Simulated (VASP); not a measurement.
Here is the system:

```xyz
3
Lattice="3.0834 -5.3407 0.0000 3.0834 5.3407 0.0000 0.0000 0.0000 4.8869" Properties=species:S:1:pos:R:3 pbc="T T T"
Se     3.5629    -4.5103     3.2579
Se     5.2081     0.0000     0.0000
Se     3.5629     4.5103     1.6290
```

Computed with revPBE GGA, VASP's PBE PAW potentials (set 64) (plane waves; VASP). Run with 520 eV cut-off, 4×4×5 Γ-centred mesh, Gaussian smearing of 0.050 eV, potentials Se.

Without a dispersion term in the relaxation, distances and binding between the weakly bound layers, chains or molecules are unreliable, and so is what depends on them.

Problem. The ions and cell shape at fixed volume are relaxed. Give the cell that the relaxation ends in.

Solution. 
```xyz
3
Lattice="3.0500 -5.2828 0.0000 3.0500 5.2828 0.0000 0.0000 0.0000 4.9946" Properties=species:S:1:pos:R:3 pbc="T T T"
Se     0.4884     0.8459     3.3298
Se     5.1233     0.0000     0.0000
Se     0.4884    -0.8459     1.6649
```
Space group P3_121 (152), at a tolerance of 0.03 Å.

Problem. How much energy does the relaxation gain?

Solution. The energy (σ→0) changes by -14.6 meV/atom, in 5 ionic steps.

The compound is Se in the trig structure. This cell is one point of a volume scan, at 0.94 of the reference volume. Even so, its chains lie much further apart than in real trigonal selenium, as revPBE without dispersion hardly binds them to each other. Symmetry was kept, so distortions that lower it aren't found.
